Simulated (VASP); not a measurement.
Data:

```yaml
crystal:
  lattice:
    - [0.00000, 1.98793, 1.98793]
    - [1.98793, 0.00000, 1.98793]
    - [1.98793, 1.98793, 0.00000]
  atoms:
    - { symbol: Li, position: [0.00000, 0.00000, 0.00000] }
    - { symbol: H, position: [0.47485, 0.47485, 0.52515] }
```

These are PBEsol GGA, VASP's PBE PAW potentials (set 64) (plane waves; VASP 6.6.1) values and carry that method's errors. Numerical set-up: 600 eV cut-off, 10×10×10 Γ-centred mesh, Gaussian smearing of 0.050 eV, potentials Li_sv H.

### Question
Give the force on each atom (eV/Å).

### Answer

```tsv
atom	Fx	Fy	Fz
Li1	0.000	0.000	-0.137
H2	0.000	0.000	0.137
```

### Question
Give the stress tensor in GPa (positive for a compressed cell).

### Answer

```
-0.21   0.00   0.00
 0.00  -0.21   0.00
 0.00   0.00   0.80
```
The pressure is its mean diagonal, 0.13 GPa.

The compound is LiH in the rock salt structure. This cell was strained or had an atom moved on purpose.
